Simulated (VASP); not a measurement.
```cif
data_MgS
_chemical_formula_sum 'Mg1 S1'
_space_group_name_H-M_alt 'P 1'
_space_group_IT_number 1
_cell_length_a 3.69341
_cell_length_b 3.69341
_cell_length_c 3.69341
_cell_angle_alpha 60.000
_cell_angle_beta 60.000
_cell_angle_gamma 60.000
loop_
_space_group_symop_operation_xyz
  'x, y, z'
loop_
_atom_site_label
_atom_site_type_symbol
_atom_site_fract_x
_atom_site_fract_y
_atom_site_fract_z
_atom_site_occupancy
Mg1 Mg 0.00000 0.00000 0.00000 1
S1 S 0.50000 0.50000 0.50000 1
```

Method: PBE GGA, VASP's PBE PAW potentials (set 64) (plane waves; VASP). Run with 480 eV cut-off, 8×8×8 Γ-centred mesh, Gaussian smearing of 0.050 eV, potentials Mg S.

Each relaxation starts from this cell; other phases were not tried.

### Question
The cell is relaxed at 5 GPa. What happens?

### Answer
The volume per atom goes from 17.81 to 16.78 Å³ (-5.8 %), and the cell stays face-centred cubic; its conventional cell (not the primitive one listed above) has a = b = c = 5.1205 Å, α = β = γ = 90.00°, space group Fm-3m. The gap on the mesh goes from 2.75 to 2.88 eV.

### Question
The cell is relaxed at 15 GPa. What happens?

### Answer
The volume per atom goes from 17.81 to 15.36 Å³ (-13.8 %), and the cell stays face-centred cubic; its conventional cell (not the primitive one listed above) has a = b = c = 4.971 Å, α = β = γ = 90.00°, space group Fm-3m. The gap on the mesh goes from 2.75 to 3.06 eV.

Failed runs are left out, and for metals the shear rows, which the mesh's noise covers.

The compound is MgS in the rock salt structure.
